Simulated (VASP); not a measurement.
CaB$_{6}$ (cab6) is relaxed at rising pressure, each step from the one before. Symmetry mostly holds the structure type, and other phases were not tried. The k-mesh is the same at every pressure.

Input:

```cif
data_B6Ca
_chemical_formula_sum 'Ca1 B6'
_space_group_name_H-M_alt 'P 1'
_space_group_IT_number 1
_cell_length_a 4.14801
_cell_length_b 4.14801
_cell_length_c 4.14801
_cell_angle_alpha 90.000
_cell_angle_beta 90.000
_cell_angle_gamma 90.000
loop_
_space_group_symop_operation_xyz
  'x, y, z'
loop_
_atom_site_label
_atom_site_type_symbol
_atom_site_fract_x
_atom_site_fract_y
_atom_site_fract_z
_atom_site_occupancy
Ca1 Ca 0.00000 0.00000 0.00000 1
B1 B 0.79840 0.50000 0.50000 1
B2 B 0.50000 0.20160 0.50000 1
B3 B 0.50000 0.79840 0.50000 1
B4 B 0.20160 0.50000 0.50000 1
B5 B 0.50000 0.50000 0.79840 1
B6 B 0.50000 0.50000 0.20160 1
```

These are PBE GGA, VASP's PBE PAW potentials (set 64) (plane waves; VASP) values and carry that method's errors. Settings: 620 eV cut-off, 6×6×6 Γ-centred mesh, Gaussian smearing of 0.050 eV, potentials Ca_sv B.

```
P (GPa)  V (Å³/atom)  H − H(0) (eV/atom)  space group  k-mesh
-------  -----------  ------------------  -----------  ------
0              10.20               0.000        Pm-3m   6×6×6
5               9.88               0.313        Pm-3m   6×6×6
10              9.60               0.617        Pm-3m   6×6×6
20              9.14               1.202        Pm-3m   6×6×6
30              8.75               1.760        Pm-3m   6×6×6
45              8.27               2.556        Pm-3m   6×6×6
```

Pressures at which the relaxation failed are left out.
